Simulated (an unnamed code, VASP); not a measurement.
# Ti2CN: VASP beside the unnamed code, part 2 of 2

Aim: how closely do two programs agree when they are given the same cell, functional and k mesh? The cell is generated by rule, not measured, and may not be a known phase. The cell is taken from a series of runs on this material, whose earlier steps may have relaxed, scaled, displaced or heated it; both programs get it as it stands.

VASP 6.6.1 and the unnamed code.

So far: Starting point; VASP: relaxation of cell and atoms, LDA, pair 1.

The structure was built from a prototype and need not be the compound's stable phase.

### Step 3. The unnamed code: relaxation of cell and atoms, LDA, pair 1

Level of this step: the unnamed code beside VASP: Kohn-Sham DFT, plane waves, LDA (unnamed code).

The unnamed code runs on its default PAW (the set named soft_2) files.

The same cell, functional (in two slightly different forms), mesh and smearing now go to the unnamed code, which takes its cutoff from its data sets.

The input, input.yaml:

```yaml
crystal:
  lattice:
    - [2.1052009287, 2.1052009287, 0.0]
    - [-2.1052009287, 2.1052009287, 0.0]
    - [0.0, 0.0, 8.458621421]
  atoms:
    - { symbol: C, position: [0.5, 0.5, 0.4978082558] }
    - { symbol: C, position: [0.0, 0.0, 0.7521917442] }
    - { symbol: "N", position: [0.5, 0.5, 0.0025122384] }
    - { symbol: "N", position: [0.0, 0.0, 0.2474877616] }
    - { symbol: Ti, position: [0.0, 0.0, -0.0044345861] }
    - { symbol: Ti, position: [0.5, 0.5, 0.2544345861] }
    - { symbol: Ti, position: [0.0, 0.0, 0.500587274] }
    - { symbol: Ti, position: [0.5, 0.5, 0.749412726] }
kpoints:
  mp_grid: { grid: [10, 10, 4] }
hamiltonian:
  xc: lda
scf:
  occupations: { method: gaussian, width: 0.1 }
output:
  forces: true
  stress: true
  eigenvalues: true
relax:
  adjacent_minimum: "off"
  f_tol: 0.005
  max_steps: 80
  cell: { stress_tol: 0.05 }
```

On the command line:

```bash
$ dft run input.yaml --threads 8 --pin off --max-ram 14336MiB --backend cpu --events-out ev --progress --plain --runs-dir out
```

Numbers of over 12 decimals in the logs are rounded to 6 here.

Log:

```text
Engine: dft, aarch64-unknown-linux-gnu
Pseudopotentials: kind: paw
Pseudopotential: C, paw, valence charge 4, recommended cutoff 420 eV (normal), C.paw
Pseudopotential: N, paw, valence charge 5, recommended cutoff 420 eV (normal), N.paw
Pseudopotential: Ti, paw, valence charge 12, recommended cutoff 420 eV (normal), Ti.paw
Functional definition: SPW92
  exchange = slater_x
  correlation = pw_c
Crystal: 8 atoms, lattice volume = 74.975 Å³
Basis set: ecut = 420 eV, 1401 PW (Γ)
Bands: 41, of which v1, the nominal top of the filled ones, is band 33 counted from 1 (32 counted from 0)
Symmetry: 16 space group operations
Space group: P4/nmm (ITA 129), of the structure as read, at distance tolerance 4.2e-5 Å
k-points: 63 of 400
Non-local potential: C, projectors of the file, l = 0: 2, l = 1: 2, l = 2: 1
Non-local potential: N, projectors of the file, l = 0: 2, l = 1: 2, l = 2: 1
Non-local potential: Ti, projectors of the file, l = 0: 3, l = 1: 2, l = 2: 3, l = 3: 1
PAW form: soft (Blöchl's): semilocal exchange-correlation on the pseudo side does not see the compensation charge
PAW frozen core: C, regenerated for the run's functional, and the local potential with it (the file was generated under x = pbe(κ = 0.804, μ = 0.219515), c = pbe(β = 0.066725))
PAW frozen core: N, regenerated for the run's functional, and the local potential with it (the file was generated under x = pbe(κ = 0.804, μ = 0.219515), c = pbe(β = 0.066725))
PAW frozen core: Ti, regenerated for the run's functional, and the local potential with it (the file was generated under x = pbe(κ = 0.804, μ = 0.219515), c = pbe(β = 0.066725))
PAW one-centre angular grid: C, 110 points (default); XC on 64 Gauss nodes
PAW one-centre angular grid: N, 110 points (default); XC on 64 Gauss nodes
PAW one-centre angular grid: Ti, 590 points (default); XC on 64 Gauss nodes
Initial density: superposition of atomic densities (neutral atoms: chi_scale 0, normalization atom), corrected by the library's trained network
Initial wavefunctions: pseudopotential atomic-orbital guess
Functional: x = slater, c = lda
SCF iter   1: F=—  HF=-11046.959476 eV  |F-HF|=—  |Δ(HF+E_count)|=         —  Δρ=1.15e-2  dr2=1.20e-1  ethr=1.77e-3  ⟨swp⟩=4.1  Hψ=9561  notcnv=0
preconditioner: auto → Kerker (q_TF=auto, 2.671 Å⁻¹)  [metal: Δε(μ)=0.021 eV  Ē_g=7.669 eV  σ=0.100 eV  W_gap=0.12  n_scr=26 (ndim 8)  ℏωp=25.0 eV  f_vac=0.000  D(μ)=2.43/eV (n_scr^D=18)]
SCF iter   2: F=—  HF=-11046.939449 eV  |F-HF|=—  |Δ(HF+E_count)|=   2.00e-2  Δρ=4.98e-3  dr2=2.16e-2  ethr=1.82e-4  ⟨swp⟩=1.3  Hψ=3105  notcnv=0  defer=3
SCF iter   3: F=—  HF=-11046.935718 eV  |F-HF|=—  |Δ(HF+E_count)|=   3.73e-3  Δρ=1.17e-3  dr2=1.42e-3  ethr=3.27e-5  ⟨swp⟩=2.0  Hψ=3092  notcnv=0  defer=3
SCF iter   4: F=—  HF=-11046.935541 eV  |F-HF|=—  |Δ(HF+E_count)|=   1.78e-4  Δρ=2.58e-4  dr2=1.28e-4  ethr=2.15e-6  ⟨swp⟩=2.0  Hψ=3123  notcnv=0  defer=3
SCF iter   5: F=—  HF=-11046.935526 eV  |F-HF|=—  |Δ(HF+E_count)|=   1.52e-5  Δρ=8.42e-5  dr2=2.30e-5  ethr=1.94e-7  ⟨swp⟩=2.0  Hψ=3027  notcnv=0  defer=3
SCF iter   6: F=—  HF=-11046.935521 eV  |F-HF|=—  |Δ(HF+E_count)|=   4.16e-6  Δρ=2.55e-5  dr2=1.86e-6  ethr=3.48e-8  ⟨swp⟩=2.0  Hψ=2975  notcnv=0  defer=6
SCF iter   7: F=-11046.935521 eV  HF=-11046.935521 eV  |F-HF|=6.20e-8  |Δ(HF+E_count)|=   2.46e-7  Δρ=6.85e-6  dr2=7.55e-8  ethr=1.52e-10  ⟨swp⟩=7.8  Hψ=10718  notcnv=0
SCF 1 converged in 7 iterations: F = -11046.935521 eV  dr2 = 7.55e-8
  greatest PAW one-centre occupation: 0.999 electrons in one spin orbital (limit 2), on the Ti atom at site 5 (counted from 0), in its partial waves of l = 0
relax step   1: F+E_penalty+E_count = -11046.93552105 eV  Δ(F+E_penalty+E_count) = +0.000e0 eV  max|allowed force component| = 1.490e-1 eV/Å  Δτ_max = 0.0000 Å  P = -0.068 GPa  Ω = 74.975 Å³  (7 SCF iters, dr2 threshold 1.00e-7 eV, accepted)
[...]
relax step   5: F+E_penalty+E_count = -11046.93846073 eV  Δ(F+E_penalty+E_count) = -6.509e-5 eV  max|allowed force component| = 2.016e-3 eV/Å  Δτ_max = 0.0005 Å  P = +0.005 GPa  Ω = 74.933 Å³  energy of the carried Pulay correction = +1.352e-4 eV  (6 SCF iters, dr2 threshold 1.82e-8 eV, accepted)
[...]
relax step   6: F+E_penalty+E_count = -11046.93823976 eV  Δ(F+E_penalty+E_count) = +2.210e-4 eV  max|allowed force component| = 2.028e-3 eV/Å  Δτ_max = 0.0000 Å  P = +0.002 GPa  Ω = 74.933 Å³  stress off target by 1.28e-2 GPa  SCF on the basis re-selected at this cell (its energy is not comparable with the rows above)  (8 SCF iters)
basis re-selected at this cell: Δ(F+E_penalty+E_count) = +2.210e-4 eV, ΔP = -0.003 GPa vs the last step (what re-selecting the basis moved, of the pressure what is left beyond the Pulay correction that the steps carried, after the strain that the cell walked since its last selection, with what the two solves' SCF thresholds leave and, on support functions, any second-order correction that the steps lacked; it is no m [...]
SCF converged after 8 iterations
Free energy (F): -11046.938240 eV
Harris-Foulkes:  -11046.938240 eV  (|F-HF|=0.00e0)
Internal energy: -11046.927900 eV  (E = F + TS)
E sigma→0 (E₀):  -11046.933070 eV
Entropy (-TS):   -0.010340 eV (-1.292 meV/atom)
Fermi energy:    16.581467 eV
--- Per-component energies (eV) ---
  E_band       = -359.353700
  E_kinetic    = 1547.388033
  E_local      = -3035.092175  (includes V_loc(G=0)·N_el)
  E_nonlocal   = 186.836180
  E_hartree    = 1225.057071
  E_xc         = -612.836053
  E_vxc        = -772.728592  (∫ρ·V_xc dr)
  E_paw        = -4411.673340  (= ΣΔE_a)
  E_vpaw       = -735.871853  (= ΣTr[D̂ρ^β])
  E_aug_tail   = 0.000564  (compensation charges beyond the density's cutoff)
  E_ewald      = -5948.197735
  E_core_change = 1.589554  (= ΣΔE_core)
  E_smearing   = -0.010340  (= −TS)
  E_closure    = 0.000000  (closes the sum)
  Σ components = -11046.938240   (vs F -11046.938240, Δ=0.00e0)
--- Forces (eV/Å), atoms counted from 1 ---
  atom   1  C     -0.00000000     0.00000000     0.00191655
  atom   2  C      0.00000000     0.00000000    -0.00191655
  atom   3  N     -0.00000000     0.00000000     0.00202751
  atom   4  N      0.00000000     0.00000000    -0.00202751
  atom   5  Ti    -0.00000000    -0.00000000     0.00181272
  atom   6  Ti     0.00000000    -0.00000000    -0.00181272
  atom   7  Ti    -0.00000000     0.00000000     0.00110177
  atom   8  Ti     0.00000000     0.00000000    -0.00110177
  max |Σ_I F_I| component: 2.17e-19 eV/Å
--- Stress (GPa, compression-positive) ---
        0.009532      -0.000000       0.000000
        0.000000       0.009532       0.000000
        0.000000       0.000000      -0.012797
  P = ⅓ Tr σ = 0.0021 GPa (0.021 kbar)
--- Band table (eV; the first three rows and the last of 63) ---
  k-point 0: bands = [... 29 lower, 15.1055, 15.8288, 15.8288, 16.3407, 16.4856, 16.5418, 16.5418, 16.6227, ... 4 higher]
  k-point 1: bands = [... 29 lower, 15.2678, 15.4806, 15.7747, 15.7747, 16.1524, 16.1524, 16.3762, 17.1985, ... 4 higher]
  k-point 2: bands = [... 29 lower, 14.3295, 15.6991, 15.6991, 15.7813, 16.0332, 16.0332, 16.1949, 17.5774, ... 4 higher]
  k-point 62: bands = [... 29 lower, 13.1436, 14.3067, 14.3067, 15.8772, 15.8772, 17.1564, 17.1564, 19.2358, ... 4 higher]
--- Relaxed structure (5 steps of the walk, 5 accepted, 1 SCFs on fresh bases) ---
  F+E_penalty+E_count = -11046.93823976 eV   max|allowed force component| = 2.028e-3 eV/Å   (the final SCF, on the basis selected at the relaxed cell)
  cell:  # Å, volume = 74.9326 Å³
    - [2.107187, 2.107187, 0.0]
    - [-2.107187, 2.107187, 0.0]
    - [0.0, 0.0, 8.437903]
  atoms:
    - { symbol: C, position: [0.500000, 0.500000, 0.497326] }
    - { symbol: C, position: [0, 0, 0.752674] }
    - { symbol: N, position: [0.500000, 0.500000, 0.00236618] }
    - { symbol: N, position: [0, 0, 0.247634] }
    - { symbol: Ti, position: [0, 0, -0.00298663] }
    - { symbol: Ti, position: [0.500000, 0.500000, 0.252987] }
    - { symbol: Ti, position: [0, 0, 0.500134] }
    - { symbol: Ti, position: [0.500000, 0.500000, 0.749866] }
```

Wall time 9.4 s (8 threads of Arm Neoverse V2, shared host); peak memory 0.58 GiB.

The column dr2 measures how far the density is from self-consistency, as an energy; F and HF (Harris–Foulkes) agree once it is small.

### Step 4. Side by side

Known differences besides the potentials themselves: the two LDA forms differ slightly; the cutoff is 420 eV in the unnamed code and 600 eV in VASP; VASP's log shows a relativistic correction to its local exchange, the unnamed code's none; the unnamed code adds a Pulay correction to the stress that steers its cell, VASP none. Total energies have different zeros and are not compared.

Compared:

```
                                         quantity  unnamed  VASP  difference
                                      volume (Å³)   74.93  75.14     -0.27 %
edge a after relaxation, in the typed setting (Å)   2.980  2.983     -0.09 %
edge c after relaxation, in the typed setting (Å)   8.438  8.445     -0.09 %
```

### Step 5. The unnamed code: relaxation of cell and atoms, LDA, pair 2

The relaxed volume is the usual yardstick between codes: in a stiff, nearly cubic crystal its relative difference is about their pressure difference at one cell divided by the bulk modulus.

The cell is taken from a series of runs on this material, whose earlier steps may have relaxed, scaled, displaced or heated it; both programs get it as it stands.

The input, input.yaml:

```yaml
crystal:
  lattice:
    - [2.1071866626, 2.1071866626, 0.0]
    - [-2.1071866626, 2.1071866626, 0.0]
    - [0.0, 0.0, 8.4379027091]
  atoms:
    - { symbol: C, position: [0.5, 0.5, 0.4973260867] }
    - { symbol: C, position: [0.0, 0.0, 0.7526739133] }
    - { symbol: "N", position: [0.5, 0.5, 0.0023661797] }
    - { symbol: "N", position: [0.0, 0.0, 0.2476338203] }
    - { symbol: Ti, position: [0.0, 0.0, -0.0029866342] }
    - { symbol: Ti, position: [0.5, 0.5, 0.2529866342] }
    - { symbol: Ti, position: [0.0, 0.0, 0.5001341604] }
    - { symbol: Ti, position: [0.5, 0.5, 0.7498658396] }
kpoints:
  mp_grid: { grid: [12, 12, 4] }
hamiltonian:
  xc: lda
scf:
  occupations: { method: methfessel_paxton, width: 0.15 }
output:
  forces: true
  stress: true
  eigenvalues: true
relax:
  adjacent_minimum: "off"
  f_tol: 0.001
  max_steps: 60
  cell: { stress_tol: 0.01 }
```

Log:

```text
[...]
Crystal: 8 atoms, lattice volume = 74.933 Å³
Basis set: ecut = 420 eV, 1401 PW (Γ)
Bands: 41, of which v1, the nominal top of the filled ones, is band 33 counted from 1 (32 counted from 0)
Symmetry: 16 space group operations
[...]
k-points: 84 of 576
[...]
- [2.105966, 2.105966, 0.0]
    - [-2.105966, 2.105966, 0.0]
    - [0.0, 0.0, 8.450906]
  atoms:
    - { symbol: C, position: [0.5, 0.5, 0.497310] }
    - { symbol: C, position: [0, 0, 0.752690] }
    - { symbol: N, position: [0.5, 0.5, 0.0023139] }
    - { symbol: N, position: [0, 0, 0.247686] }
    - { symbol: Ti, position: [0, 0, -0.0040175] }
    - { symbol: Ti, position: [0.5, 0.5, 0.254017] }
    - { symbol: Ti, position: [0, 0, 0.500490] }
    - { symbol: Ti, position: [0.5, 0.5, 0.749510] }
[key lines of the parts left out:]
SCF converged after 5 iterations
Free energy (F): -11046.921369 eV
Fermi energy:    16.583319 eV
P = ⅓ Tr σ = -0.0030 GPa (-0.030 kbar)
```

Elapsed: 12 s, on 8 threads of Arm Neoverse V2, shared host; peak memory 0.62 GiB.

### Step 6. VASP: relaxation of cell and atoms, LDA, pair 2

The same cell, functional (in two slightly different forms), mesh and smearing now go to VASP, with its own data sets.

The input, INCAR:

```
SYSTEM = Ti2CN
PREC = Accurate
ENCUT = 600
EDIFF = 1E-07
NELM = 120
ISMEAR = 1
SIGMA = 0.15
LREAL = .FALSE.
ALGO = Normal
GGA = CA
NBANDS = 41
LASPH = .TRUE.
LORBIT = 11
LWAVE = .FALSE.
LCHARG = .FALSE.
ISIF = 3
IBRION = 2
NSW = 80
EDIFFG = -0.005
GGA_COMPAT = .FALSE.
NELMIN = 4
KPAR = 2
```

The input, POSCAR:

```
Ti2CN
1.0
    2.1071870000      2.1071870000      0.0000000000
   -2.1071870000      2.1071870000      0.0000000000
    0.0000000000      0.0000000000      8.4379030000
C N Ti
2 2 4
Direct
    0.5000000000      0.5000000000      0.4973260536
    0.0000000000      0.0000000000      0.7526738575
    0.5000000000      0.5000000000      0.0023662277
    0.0000000000      0.0000000000      0.2476338019
    0.0000000000      0.0000000000      0.9970133575
    0.5000000000      0.5000000000      0.2529866722
    0.0000000000      0.0000000000      0.5001340973
    0.5000000000      0.5000000000      0.7498658138
```

The input, KPOINTS:

```
Automatic mesh
0
Gamma
12 12 4
0 0 0
```

Potentials, in the order of the species: C, N and Ti_sv (LDA family, release 64).

On the command line:

```bash
$ mpirun -np 2 vasp_std
```

Log:

```text
[... set-up lines as in an earlier step ...]
 entering main loop
       N       E                     dE             d eps       ncg     rms          rms(c)
DAV:   1     0.953049847744E+03    0.95305E+03   -0.35013E+04  6888   0.222E+03
DAV:   2     0.600297798000E+02   -0.89302E+03   -0.86690E+03  6888   0.642E+02
DAV:   3    -0.941160080543E+02   -0.15415E+03   -0.15006E+03 10367   0.217E+02
DAV:   4    -0.106241081207E+03   -0.12125E+02   -0.12041E+02  9766   0.622E+01
[...]
DAV:  16    -0.845994279481E+02    0.27366E-06   -0.17790E-06 10476   0.980E-03    0.377E-03
DAV:  17    -0.845994276986E+02    0.24944E-06   -0.20554E-06  8888   0.829E-03    0.198E-03
DAV:  18    -0.845994276376E+02    0.61008E-07   -0.29795E-07  6491   0.411E-03
   1 F= -.84599428E+02 E0= -.84597874E+02  d E =-.845994E+02
[... from here on, the cycles between the ionic steps are left out ...]
   2 F= -.84600153E+02 E0= -.84598727E+02  d E =-.725799E-03
   3 F= -.84600905E+02 E0= -.84599427E+02  d E =-.147756E-02
   4 F= -.84601447E+02 E0= -.84600045E+02  d E =-.542107E-03
   5 F= -.84601450E+02 E0= -.84600043E+02  d E =-.544694E-03
   6 F= -.84601509E+02 E0= -.84600115E+02  d E =-.589018E-04
   7 F= -.84601514E+02 E0= -.84600125E+02  d E =-.639556E-04
[...]
reached required accuracy - stopping structural energy minimisation
```

Parts of OUTCAR (step 6):

```text
  Total       -0.0112035     -0.0112035      0.0144120      0.0000000      0.0000000      0.0000000
  in kB       -0.2388185     -0.2388185      0.3072125      0.0000000      0.0000000      0.0000000
  external PRESSURE =      -0.0568082 kB  Pullay stress =       0.0000000 kB

 POSITION                                       TOTAL-FORCE (eV/Angst)
 -----------------------------------------------------------------------------------
     -0.00000      2.10785      4.20678        -0.000000     -0.000000      0.002949
      2.10785      2.10785      6.36617         0.000000      0.000000     -0.002949
     -0.00000      2.10785      0.01945         0.000000      0.000000     -0.003277
     -0.00000     -0.00000      2.09514        -0.000000     -0.000000      0.003277
     -0.00000     -0.00000      8.42416        -0.000000     -0.000000      0.001172
     -0.00000      2.10785      2.14880         0.000000      0.000000     -0.001172
     -2.10785      2.10785      4.23375         0.000000      0.000000     -0.004082
     -0.00000      2.10785      6.33920        -0.000000     -0.000000      0.004082
 -----------------------------------------------------------------------------------
    total drift:                                0.000000     -0.000000     -0.002344

  FREE ENERGIE OF THE ION-ELECTRON SYSTEM (eV)
  ---------------------------------------------------
  free  energy   TOTEN  =       -84.6015138468 eV

  energy  without entropy=      -84.5973474010  energy(sigma->0) =      -84.60012503

[... 1 part as in an earlier step ...]

[... 3 further parts left out ...]
[key lines of the parts left out:]
E-fermi :  10.9044
```

### Step 7. Side by side

Both answers:

```
                                         quantity  unnamed  VASP  difference
                                      volume (Å³)   74.96  75.16     -0.27 %
edge a after relaxation, in the typed setting (Å)   2.978  2.981     -0.09 %
edge c after relaxation, in the typed setting (Å)   8.451  8.458     -0.09 %
```

### Step 8. What came out

```json
{
  "difference in volume (relaxation of cell and atoms, LDA, pair 1)": "-0.27 %",
  "difference in volume (relaxation of cell and atoms, LDA, pair 2)": "-0.27 %"
}
```

In words: The difference in volume is -0.27 % (relaxation of cell and atoms, LDA, pair 1), within the 1.2 % picked in this series as the mark of a large difference, as far as the stopping tolerances let one tell. 1 further pair of this series is not shown here. Such differences can come from data sets, numerical settings and the points named under the comparisons, not from the functional's error against experiment.

[Lines on the potential files, build, host, timing and source positions are cut from VASP's logs without a mark.]

[Logs are printed without paths, hosts, clocks, repeated set-up lines and the standing remarks that a program may print on its own settings, such as how far it seeks lower states.]

[Hosts, paths, dates, database ids (printed as entryN), source tags and the programs' standing remarks are cut or masked in the printed files.]

[VASP runs that did not converge can be left out without a line of their own.]
